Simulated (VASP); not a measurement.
# NiSn (P4/mmm) in VASP: a series of runs

NiSn is run at these levels: PBE; tasks: single point.

All numbers are computed with VASP 6.6.1; they aren't measurements. Logs are shortened: lines on timing, memory, paths and dates and some standing lists are left out, and cuts for length are marked.

**1. The cell of the first run**

It takes space group P4/mmm (No. 123, tetragonal). The conventional cell has a = 3.231 Å, b = 3.231 Å, c = 7.562 Å, α = 90.00°, β = 90.00°, γ = 90.00°. Ni (site symmetry 4mm) has 5 Sn at 2.50 to 2.62 Å and 5 Ni at 2.57 to 3.23 Å within 3.3 Å. Within 3.5 Å of Sn (site symmetry 4/mmm) lie 8 Ni at 2.62 Å and 4 Sn at 3.23 Å. Sn (site symmetry 4/mmm) has 2 Ni at 2.50 Å and 4 Sn at 3.23 Å within 3.3 Å.

The cell was generated, and may not be a known phase.

**2. Single point, PBE**

Contents of INCAR:

```
SYSTEM = NiSn
PREC = Accurate ; ENCUT = 600
EDIFF = 1E-6 ; ISMEAR = 0
SIGMA = 0.1 ; LREAL = .FALSE.
LASPH = .TRUE. ; NELM = 120
ALGO = Normal ; ISIF = 2
LWAVE = .FALSE. ; LCHARG = .TRUE.
GGA = PE ; LELF = .TRUE.
LVHAR = .TRUE. ; NBANDS = 32
GGA_COMPAT = .FALSE.
```

Contents of KPOINTS:

```
Automatic mesh
0
G
  14 14 6
  0 0 0
```

Contents of POSCAR:

```
NiSn
1.0
    3.2308047217      0.0000000000      0.0000000000
    0.0000000000      3.2308047217      0.0000000000
    0.0000000000      0.0000000000      7.5624008463
Ni Sn
2 2
Direct
    0.5000000000      0.5000000000      0.8299223377
    0.5000000000      0.5000000000      0.1700776623
    0.0000000000      0.0000000000      0.0000000000
    0.5000000000      0.5000000000      0.5000000000
```

Potentials or basis: VASP PAW PBE potentials, release 64 (Ni, Sn_d).

On the command line:

```
> cat potpaw_PBE.64/Ni/POTCAR potpaw_PBE.64/Sn_d/POTCAR > POTCAR
> mpirun -np 1 vasp_std > vasp.out
```

OUTCAR:

```text
SYSTEM = NiSn
   PREC = Accurate
   ENCUT = 600
   EDIFF = 1E-6
   ISMEAR = 0
   LREAL = .FALSE.
   LASPH = .TRUE.
   NELM = 120
   ISIF = 2
   GGA = PE

 ion  position               nearest neighbor table
   1  0.500  0.500  0.830-   4 2.50   2 2.57   3 2.62   3 2.62   3 2.62   3 2.62
   2  0.500  0.500  0.170-   4 2.50   1 2.57   3 2.62   3 2.62   3 2.62   3 2.62
   3  0.000  0.000  0.000-   1 2.62   2 2.62   1 2.62   2 2.62   1 2.62   2 2.62   1 2.62   2 2.62

   4  0.500  0.500  0.500-   1 2.50   2 2.50

  LATTYP: Found a simple tetragonal cell.
 ALAT       =     3.2308047217
 C/A-ratio  =     2.3407174056

  Lattice vectors:

 A1 = (   3.2308047217,   0.0000000000,   0.0000000000)
 A2 = (   0.0000000000,   3.2308047217,   0.0000000000)
 A3 = (   0.0000000000,   0.0000000000,   7.5624008463)

Analysis of symmetry for initial positions (statically):
=====================================================================
 Subroutine PRICEL returns:
 Original cell was already a primitive cell.

 Routine SETGRP: Setting up the symmetry group for a
 simple tetragonal supercell.

 Subroutine GETGRP returns: Found 16 space group operations
 (whereof 16 operations were pure point group operations)
 out of a pool of 16 trial point group operations.

The static configuration has the point symmetry D_4h.

Analysis of symmetry for dynamics (positions and initial velocities):
=====================================================================
 Subroutine PRICEL returns:
 Original cell was already a primitive cell.

 Routine SETGRP: Setting up the symmetry group for a
 simple tetragonal supercell.

 Subroutine GETGRP returns: Found 16 space group operations
 (whereof 16 operations were pure point group operations)
 out of a pool of 16 trial point group operations.

The dynamic configuration has the point symmetry D_4h.

 Subroutine INISYM returns: Found 16 space group operations
 (whereof 16 operations are pure point group operations),
 and found     1 'primitive' translations

----------------------------------------------------------------------------------------

                                     Primitive cell

  volume of cell :      78.9371

  direct lattice vectors                    reciprocal lattice vectors
     3.230804722  0.000000000  0.000000000     0.309520409  0.000000000  0.000000000
     0.000000000  3.230804722  0.000000000     0.000000000  0.309520409  0.000000000
     0.000000000  0.000000000  7.562400846     0.000000000  0.000000000  0.132233139

  length of vectors
     3.230804722  3.230804722  7.562400846     0.309520409  0.309520409  0.132233139

  position of ions in fractional coordinates (direct lattice)
     0.500000000  0.500000000  0.829922338
     0.500000000  0.500000000  0.170077662
     0.000000000  0.000000000  0.000000000
     0.500000000  0.500000000  0.500000000

  ion indices of the primitive-cell ions
   primitive index   ion index
                 1           1
                 2           2
                 3           3
                 4           4

----------------------------------------------------------------------------------------

 KPOINTS: Automatic mesh

Automatic generation of k-mesh.
 Grid dimensions read from file:
 generate k-points for:   14   14    6

 Generating k-lattice:

  Cartesian coordinates                     Fractional coordinates (reciprocal lattice)
     0.022108601  0.000000000  0.000000000     0.071428571  0.000000000  0.000000000
     0.000000000  0.022108601  0.000000000     0.000000000  0.071428571  0.000000000
     0.000000000  0.000000000  0.022038856     0.000000000  0.000000000  0.166666667

  Length of vectors
     0.022108601  0.022108601  0.022038856

  Shift w.r.t. Gamma in fractional coordinates (k-lattice)
     0.000000000  0.000000000  0.000000000

 Subroutine IBZKPT returns following result:
 ===========================================

 Found    144 irreducible k-points:

 Following reciprocal coordinates:
            Coordinates               Weight
  0.000000  0.000000  0.000000      1.000000
  0.071429  0.000000  0.000000      4.000000
  0.142857  0.000000  0.000000      4.000000
  0.214286  0.000000  0.000000      4.000000
  0.285714  0.000000  0.000000      4.000000
  0.357143  0.000000  0.000000      4.000000
[... 16 lines left out ...]
  0.285714  0.214286  0.000000      8.000000
  0.357143  0.214286  0.000000      8.000000
 [... further k-points ...]
   k-points           NKPTS =    144   k-points in BZ     NKDIM =    144   number of bands    NBANDS=     32
   number of dos      NEDOS =    301   number of ions     NIONS =      4
   total plane-waves  NPLWV =  47040
   dimension x,y,z NGX =    28 NGY =   28 NGZ =   60
   dimension x,y,z NGXF=    56 NGYF=   56 NGZF=  120
   ions per type =               2   2
   NGX,Y,Z   is equivalent  to a cutoff of  14.41, 14.41, 13.19 a.u.
   NGXF,Y,Z  is equivalent  to a cutoff of  28.82, 28.82, 26.38 a.u.
 SYSTEM =  NiSn
   PREC   = accura    normal or accurate (medium, high low for compatibility)
   ISTART =      0    job   : 0-new  1-cont  2-samecut
   ICHARG =      2    charge: 1-file 2-atom 10-const
   ISPIN  =      1    spin polarized calculation?
   LNONCOLLINEAR =      F non collinear calculations
   LSORBIT =      F    spin-orbit coupling
   LASPH  =      T    aspherical Exc in radial PAW
   ENCUT  =  600.0 eV  44.10 Ry    6.64 a.u.   6.45  6.45 15.10*2*pi/ulx,y,z
   NELM   =    120;   NELMIN=  2; NELMDL= -5     # of ELM steps
   EDIFF  = 0.1E-05   stopping-criterion for ELM
   LREAL  =      F    real-space projection
[... 7 lines left out ...]
   TEBEG  =    0.0;   TEEND  =   0.0 temperature during run
   PSTRESS=    0.0 pullay stress
   NELECT =      48.0000    total number of electrons
   NUPDOWN=      -1.0000    fix difference up-down
   EMIN   =  10.00;   EMAX   =-10.00  energy-range for DOS
   EFERMI =   0.00;   METHOD = LEGACY
   ISMEAR =     0;   SIGMA  =   0.10  broadening in eV -4-tet -1-fermi 0-gaus
   EFERMI_NEDOS =   21; number of points for ismear=-14 and -15
   IALGO  =     38    algorithm
   IMIX   =      4    mixing-type and parameters
     AMIX     =   0.40;   BMIX     =  1.00
     AMIX_MAG =   1.60;   BMIX_MAG =  1.00
  volume/ion in A,a.u.               =      19.73       133.17
  Fermi-wavevector in a.u.,A,eV,Ry     =   1.386952  2.620960 26.172668  1.923637
  Thomas-Fermi vector in A             =   2.511219
   LORBIT       =      0    0 simple, 1 ext, 2 COOP (PROOUT), +10 PAW based schemes
   GGA     = PE    functional components
   LHFCALC =     F    Hartree Fock is set to
   AEXX    =    0.0000 exact exchange contribution
   IVDW    =     0    specifies the selected vdW correction
   LEPSILON=     F    determine dielectric tensor
   LRPA    =     F    only Hartree local field effects (RPA)
 non-spin polarized calculation
 Gauss-broadening in eV      SIGMA  =   0.10
  energy-cutoff  :      600.00
  volume of cell :       78.94
 maximum number of plane-waves:      2670
 NGX is ok and might be reduce to    28
   NGX = 13   NGY = 13   NGZ = 31

 number of electron      47.9999996 magnetization

 Free energy of the ion-electron system (eV)
  ---------------------------------------------------
  ext. energy  EPLUGINS =         0.00000000
  ---------------------------------------------------
  free energy    TOTEN  =       -18.04087301 eV

  energy without entropy =      -18.02528215  energy(sigma->0) =      -18.03307758

 E-fermi :   7.7658     XC(G=0): -10.8879

 val. band max:        7.7619327176   @ k =   0.4286   0.0714   0.5000
 cond. band min:       7.7668049874   @ k =   0.1429   0.1429   0.5000
 fundamental gap:      0.0048722698
 Fermi energy:         7.7657984794

 k-point     1 :       0.0000    0.0000    0.0000
  band No.  band energies     occupation
      1     -13.8370      2.00000
      2     -13.7217      2.00000
      3     -13.7097      2.00000
      4     -13.6336      2.00000
      5     -13.6336      2.00000
      6     -13.6308      2.00000
[... 24 lines left out ...]
     31      16.2604      0.00000
     32      16.9643      0.00000

 k-point     2 :       0.0714    0.0000    0.0000
  band No.  band energies     occupation
      1     -13.8290      2.00000
      2     -13.7144      2.00000
      3     -13.7057      2.00000
      4     -13.6382      2.00000
      5     -13.6346      2.00000
      6     -13.6335      2.00000
[... 24 lines left out ...]
     31      16.3331      0.00000
     32      16.9695      0.00000

 k-point     3 :       0.1429    0.0000    0.0000
  band No.  band energies     occupation
      1     -13.8090      2.00000
      2     -13.6951      2.00000
      3     -13.6921      2.00000
      4     -13.6511      2.00000
      5     -13.6453      2.00000
      6     -13.6334      2.00000
[... 24 lines left out ...]
     31      16.3677      0.00000
     32      17.4161      0.00000

 k-point     4 :       0.2143    0.0000    0.0000
  band No.  band energies     occupation
      1     -13.7867      2.00000
      2     -13.6705      2.00000
      3     -13.6697      2.00000
      4     -13.6657      2.00000
      5     -13.6607      2.00000
      6     -13.6331      2.00000
[... 24 lines left out ...]
     31      16.5524      0.00000
     32      17.6662      0.00000

 k-point     5 :       0.2857    0.0000    0.0000
  band No.  band energies     occupation
      1     -13.7701      2.00000
      2     -13.6902      2.00000
      3     -13.6777      2.00000
      4     -13.6484      2.00000
      5     -13.6329      2.00000
      6     -13.6280      2.00000
[... 584 lines left out ...]
     31      14.9059      0.00000
     32      15.0767      0.00000

 k-point    22 :       0.2143    0.2143    0.0000
  band No.  band energies     occupation
      1     -13.7055      2.00000
      2     -13.6954      2.00000
      3     -13.6704      2.00000
      4     -13.6635      2.00000
      5     -13.6516      2.00000
      6     -13.6030      2.00000
[... 24 lines left out ...]
     31      14.4432      0.00000
     32      17.2486      0.00000

 k-point    23 :       0.2857    0.2143    0.0000
  band No.  band energies     occupation
      1     -13.7149      2.00000
      2     -13.6867      2.00000
      3     -13.6783      2.00000
      4     -13.6649      2.00000
      5     -13.6241      2.00000
      6     -13.5720      2.00000
[... 24 lines left out ...]
     31      14.6763      0.00000
     32      15.8580      0.00000

 k-point    24 :       0.3571    0.2143    0.0000
  band No.  band energies     occupation
      1     -13.7323      2.00000
      2     -13.7036      2.00000
      3     -13.6692      2.00000
      4     -13.6638      2.00000
      5     -13.5840      2.00000
      6     -13.5630      2.00000
[... 24 lines left out ...]
     31      14.6654      0.00000
     32      15.2107      0.00000

 [... further k-points ...]
[... 5 lines left out ...]
  --------------------------------------------------------------------------------------
  -------------------------------------------------------------------------------------
  Total       -0.0299355     -0.0299355      0.0392872      0.0000000      0.0000000     -0.0000000
  in kB       -0.6075966     -0.6075966      0.7974070      0.0000000      0.0000000     -0.0000000
  external PRESSURE =      -0.1392621 kB  Pullay stress =       0.0000000 kB

 VOLUME and BASIS-vectors are now :
 -----------------------------------------------------------------------------
  energy-cutoff  :      600.00
  volume of cell :       78.94
      direct lattice vectors                 reciprocal lattice vectors
     3.230804722  0.000000000  0.000000000     0.309520409  0.000000000  0.000000000
     0.000000000  3.230804722  0.000000000     0.000000000  0.309520409  0.000000000
     0.000000000  0.000000000  7.562400846     0.000000000  0.000000000  0.132233139

 POSITION                                       TOTAL-FORCE (eV/Angst)
 -----------------------------------------------------------------------------------
      1.61540      1.61540      6.27621        -0.000000      0.000000     -0.002739
      1.61540      1.61540      1.28620         0.000000      0.000000      0.002739
      0.00000      0.00000      0.00000         0.000000     -0.000000      0.000000
      1.61540      1.61540      3.78120         0.000000     -0.000000      0.000000
 -----------------------------------------------------------------------------------
    total drift:                                0.000000      0.000000     -0.000000

  FREE ENERGIE OF THE ION-ELECTRON SYSTEM (eV)
  ---------------------------------------------------
  free  energy   TOTEN  =       -18.0408730080 eV

  energy  without entropy=      -18.0252821501  energy(sigma->0) =      -18.03307758
```

It took 4.7 min on 1 thread of Oxide Virtual Turin-like, shared host; peak memory 0.45 GiB.

What came out:

```
Free energy            : -18.0409 eV
Pressure               : 0.0 GPa
Band gap on the k mesh : zero (bands 24 and 25 overlap by 3.01 eV)
```

Forces in eV/Å, atoms in the order of the input:
```
Ni   0.000  0.000 -0.003
Ni   0.000  0.000  0.003
Sn   0.000  0.000  0.000
Sn   0.000  0.000  0.000
```

Caveat: spin-orbit coupling is left out, which moves the levels of the heavy elements. Spin polarisation is off, so any magnetic state and its effect on volume and gap are missing.

**3. Single point, PBE**

Contents of INCAR:

```
PREC = Accurate ; ENCUT = 600
EDIFF = 1E-6 ; ISMEAR = 0
SIGMA = 0.1 ; LREAL = F
LASPH = T ; NELM = 120
ALGO = Normal ; ISIF = 2
LWAVE = F ; LCHARG = F
GGA = PE ; NBANDS = 32
GGA_COMPAT = F
```

Contents of KPOINTS:

```
regular mesh
0
Gamma
  14 14 6
```

POSCAR is that of step 2.

Potentials or basis: VASP PAW PBE potentials, release 64 (Ni, Sn_d).

On the command line:

```
> cat potpaw_PBE.64/Ni/POTCAR potpaw_PBE.64/Sn_d/POTCAR > POTCAR
> mpirun -np 1 vasp_std > vasp.out
```

It took 6 min on 1 thread of Oxide Virtual Turin-like, shared host; peak memory 0.45 GiB.

The run converged. Its results:

- Free energy: -18.0409 eV
- Pressure: 0.0 GPa
- Band gap on the k mesh: zero (bands 24 and 25 overlap by 3.01 eV)

Forces in eV/Å, atoms in the order of the input:
```
Ni   0.000  0.000 -0.003
Ni   0.000  0.000  0.003
Sn   0.000  0.000  0.000
Sn   0.000  0.000  0.000
```

Stress tensor (GPa, compression positive):
```
-0.06  0.00  0.00
 0.00 -0.06  0.00
 0.00  0.00  0.08
```

Levels at points of the mesh, in eV from the Fermi level:
| k point | band 20 | band 21 | band 22 | band 23 | band 24 | band 25 | band 26 | band 27 | band 28 | band 29 |
| --- | --- | --- | --- | --- | --- | --- | --- | --- | --- | --- |
| (0.00, 0.00, 0.00) | -1.26 | -1.25 | -1.18 | -1.18 | 2.21 | 3.20 | 3.58 | 3.58 | 6.11 | 6.11 |
| (0.50, 0.00, 0.00) | -1.72 | -1.56 | -1.43 | -1.18 | -0.90 | -0.75 | -0.41 | 6.09 | 6.15 | 6.96 |
| (0.50, 0.50, 0.00) | -1.45 | -1.45 | -0.95 | -0.88 | 0.47 | 0.72 | 0.72 | 0.97 | 1.23 | 3.04 |
| (0.00, 0.00, 0.50) | -1.26 | -1.25 | -1.24 | -1.24 | -0.03 | 3.95 | 3.95 | 5.37 | 5.37 | 7.51 |
| (0.50, 0.00, 0.50) | -1.57 | -1.43 | -1.22 | -1.10 | -0.83 | -0.28 | -0.14 | 2.76 | 4.61 | 7.41 |
| (0.50, 0.50, 0.50) | -0.88 | -0.68 | -0.68 | -0.60 | -0.39 | -0.39 | 0.48 | 0.81 | 2.08 | 3.27 |

Caveat: spin-orbit coupling is left out, which moves the levels of the heavy elements. Spin polarisation is off, so any magnetic state and its effect on volume and gap are missing.

**4. Single point, PBE, collinear spin, ferromagnetic start**

This run uses another cell than the first one, of 19.79 Å³/atom.

Contents of INCAR:

```
PREC = Accurate
ENCUT = 600
EDIFF = 1E-6
ISMEAR = 0
SIGMA = 0.1
LREAL = F
LASPH = T
NELM = 200
ALGO = Normal
ISIF = 2
LWAVE = F
LCHARG = T
ISPIN = 2
MAGMOM = 2 2 0 0
LORBIT = 11
LMAXMIX = 4
GGA = PE
LELF = T
LVHAR = T
NBANDS = 36
GGA_COMPAT = F
```

Contents of KPOINTS:

```
regular mesh
0
Gamma
  6 6 4
```

Contents of POSCAR:

```
NiSn
1.0
    3.2522210547      0.0000000000      0.0000000000
    0.0000000000      3.2522210547      0.0000000000
    0.0000000000      0.0000000000      7.4856092519
Ni Sn
2 2
Direct
    0.5000000000      0.5000000000      0.8306194369
    0.5000000000      0.5000000000      0.1693805631
    0.0000000000      0.0000000000      0.0000000000
    0.5000000000      0.5000000000      0.5000000000
```

On the command line:

```
> cat potpaw_PBE.64/Ni/POTCAR potpaw_PBE.64/Sn_d/POTCAR > POTCAR
> mpirun -np 1 vasp_std > vasp.out
```

It took 3.3 min on 1 thread of Oxide Virtual Turin-like, shared host; peak memory 0.3 GiB.

Results (log left out):

* Free energy: -18.0482 eV
* Pressure: 0.1 GPa
* Largest force: 0.025 eV/Å
* Band gap on the k mesh: zero (filled and empty bands overlap)
* Net moment: 0.00 μB per cell
* Valence electrons inside the program's atomic spheres: Ni 9.26; Sn 12.41, 12.25

Forces on the atoms (eV/Å):
```
Ni   0.000  0.000 -0.025
Ni   0.000  0.000  0.025
Sn   0.000  0.000  0.000
Sn   0.000  0.000  0.000
```

Stress tensor (GPa, compression positive):
```
0.00 0.00 0.00
0.00 0.00 0.00
0.00 0.00 0.41
```

Levels at points of the mesh, in eV from the Fermi level:
Spin up:
| k point | band 21 | band 22 | band 23 | band 24 | band 25 | band 26 | band 27 | band 28 |
| --- | --- | --- | --- | --- | --- | --- | --- | --- |
| (0.00, 0.00, 0.00) | -1.22 | -1.16 | -1.16 | 2.42 | 3.45 | 3.45 | 3.46 | 6.06 |
| (0.50, 0.00, 0.00) | -1.46 | -1.40 | -1.15 | -0.89 | -0.71 | -0.41 | 6.30 | 6.39 |
| (0.50, 0.50, 0.00) | -1.41 | -0.93 | -0.85 | 0.49 | 0.77 | 0.77 | 0.91 | 1.18 |
| (0.00, 0.00, 0.50) | -1.23 | -1.23 | -1.22 | 0.07 | 3.84 | 3.84 | 5.28 | 5.28 |
| (0.50, 0.00, 0.50) | -1.40 | -1.20 | -1.06 | -0.81 | -0.24 | -0.04 | 2.90 | 4.70 |
| (0.50, 0.50, 0.50) | -0.70 | -0.70 | -0.60 | -0.33 | -0.33 | 0.49 | 0.74 | 2.10 |
Spin down:
```csv
k point,band 20,band 21,band 22,band 23,band 24,band 25,band 26,band 27,band 28,band 29
"(0.00, 0.00, 0.00)",-1.25,-1.22,-1.16,-1.16,2.42,3.45,3.45,3.46,6.06,6.06
"(0.50, 0.00, 0.00)",-1.70,-1.46,-1.40,-1.15,-0.89,-0.71,-0.41,6.30,6.39,6.98
"(0.50, 0.50, 0.00)",-1.41,-1.41,-0.93,-0.85,0.49,0.77,0.77,0.91,1.18,3.09
"(0.00, 0.00, 0.50)",-1.25,-1.23,-1.23,-1.22,0.07,3.84,3.84,5.28,5.28,7.78
"(0.50, 0.00, 0.50)",-1.46,-1.40,-1.20,-1.06,-0.81,-0.24,-0.04,2.90,4.70,7.26
"(0.50, 0.50, 0.50)",-0.85,-0.70,-0.70,-0.60,-0.33,-0.33,0.49,0.74,2.10,3.23
```

Caveat: the moments typed at the start vanished in this run; spin-orbit coupling is left out, which moves the levels of the heavy elements.

The gap in the log of VASP goes by the Fermi energy; the results here count the filled bands.